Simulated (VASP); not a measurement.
Data:

```yaml
crystal:
  lattice:
    - [3.48241, 0.00000, 0.00000]
    - [0.00000, 3.48241, 0.00000]
    - [0.00000, 0.00000, 3.48241]
  atoms:
    - { symbol: Al, position: [0.00000, 0.00000, 0.00000] }
    - { symbol: Ni, position: [0.00000, 0.50000, 0.50000], spin: 0.2 }
    - { symbol: Ni, position: [0.50000, 0.00000, 0.50000], spin: 0.2 }
    - { symbol: Ni, position: [0.50000, 0.50000, 0.00000], spin: 0.2 }
```

These are LDA (Ceperley-Alder, Perdew-Zunger), VASP's LDA PAW potentials (set 64) (plane waves; VASP 6.6.1) values and carry that method's errors. Numerical set-up: 520 eV cut-off, 10×10×10 Γ-centred mesh, tetrahedra with Blöchl corrections, potentials Al Ni.

Q: Tabulate the total density of states (states/eV per cell) against energy (eV; zero at the valence-band maximum or, without a gap, the Fermi level).

A: 
```
E (eV) | DOS (states/eV)
    -9.91 |  0.15
    -9.69 |  0.22
    -9.58 | # 0.23
    -9.36 | # 0.27
    -9.24 | # 0.29
    -9.02 | # 0.33
    -8.91 | # 0.35
    -8.69 | # 0.38
    -8.57 | # 0.40
    -8.35 | # 0.45
    -8.24 | # 0.48
    -8.02 | # 0.54
    -7.91 | # 0.58
    -7.68 | # 0.66
    -7.57 | ## 0.67
    -7.35 | # 0.64
    -7.24 | # 0.62
    -7.01 | # 0.60
    -6.90 | # 0.59
    -6.68 | # 0.65
    -6.57 | ## 0.70
    -6.34 | ## 0.81
    -6.23 | ## 0.87
    -6.01 | ## 1.05
    -5.90 | ### 1.17
    -5.67 | # 0.63
    -5.56 | ## 0.71
    -5.34 | ## 1.02
    -5.12 | ### 1.42
    -5.00 | #### 1.57
    -4.78 | #### 1.82
    -4.67 | #### 1.97
    -4.45 | ###### 2.51
    -4.33 | ##### 2.29
    -4.11 | #### 1.96
    -4.00 | ######### 3.80
    -3.78 | ##### 2.07
    -3.67 | ###### 2.62
    -3.44 | ############# 5.96
    -3.33 | ########################## 11.4
    -3.11 | ############### 6.78
    -3.00 | ############# 5.69
    -2.77 | ################# 7.35
    -2.66 | ################## 7.83
    -2.44 | ############ 5.42
    -2.33 | ########### 4.72
    -2.10 | ######################### 11.2
    -1.99 | #################### 9.04
    -1.77 | ######### 4.17
    -1.66 | ########## 4.37
    -1.44 | ############ 5.38
    -1.32 | ################# 7.69
    -1.10 | ############################## 13.3
    -0.88 | ############################## 13.3
    -0.77 | ###################### 9.83
    -0.54 | ############### 6.52
    -0.43 | ################## 8.03
    -0.21 | ############ 5.14
    -0.10 | ############### 6.79
     0.13 | ####### 3.29
     0.24 | ### 1.45
     0.46 | ## 0.74
     0.57 | # 0.66
     0.80 | # 0.56
     0.91 | # 0.59
     1.13 | ### 1.11
     1.24 | #### 1.79
     1.47 | #### 1.92
     1.58 | #### 1.76
     1.80 | #### 1.62
     1.91 | ### 1.42
     2.13 | ### 1.28
     2.25 | ### 1.27
     2.47 | ### 1.11
     2.58 | ## 1.04
     2.80 | ## 0.94
     2.92 | ## 0.89
     3.14 | ## 0.83
     3.25 | ## 0.80
     3.47 | ## 0.74
```
Within 2 eV below the Fermi level the largest weight inside VASP's projection spheres is Ni d.

The compound is Ni3Al in the L1_2 structure. The small starting moments on Ni vanished, so this is the density of states of a non-magnetic state, whereas real Ni3Al is a weak ferromagnet at low temperature. It was relaxed first, which changed the volume by -7 %.
